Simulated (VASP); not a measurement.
InSbO2, 8 atoms in the cell. The structure is monoclinic, space group C2/c (No. 15). Conventional cell: a = 7.600 Å, b = 7.800 Å, c = 5.700 Å, α = 90.00°, β = 123.60°, γ = 90.00°. In (site symmetry 2) has 6 O at 2.67 to 2.98 Å as nearest neighbours. Sb (site symmetry 2) has 4 O at 2.01 to 2.21 Å as nearest neighbours. Around O (site symmetry 1) lie 2 Sb at 2.01 to 2.21 Å. The cell was built by a generator and needn't be a form met in nature.

* Program: VASP 6.6.1
* Task: relaxation of cell and atoms
* Functional: PBE
* Potentials or basis: VASP PAW PBE potentials, release 64 (In_d, Sb, O)
* Cutoff: 520 eV
* k mesh: 3 × 3 × 3
* Occupations: gaussian, width 0.15 eV
* Spin: no spin polarisation
* Further INCAR settings: PREC = Normal; ALGO = Fast; EDIFF = 0.0001; IBRION = 2; EDIFFG = -0.08; NSW = 24; ISIF = 3

Potentials or basis: VASP PAW PBE potentials, release 64 (In_d, Sb, O).

Command:

```console
$ cat potpaw_PBE.64/In_d/POTCAR potpaw_PBE.64/Sb/POTCAR potpaw_PBE.64/O/POTCAR > POTCAR
$ mpirun -np 2 vasp_std > vasp.out
```

Hardware: 2 MPI ranks on Intel(R) Xeon(R) Platinum 8259CL CPU @ 2.50GHz (Skylake/Cascade Lake), with other jobs on the host.

Question: Estimate the wall time of this run.

Answer: Wall time 3.9 min on 2 MPI ranks on Intel(R) Xeon(R) Platinum 8259CL CPU @ 2.50GHz (Skylake/Cascade Lake) (shared host), peak memory 0.19 GiB a rank. Counts: scf iterations 127, k points 10, ion steps 20.
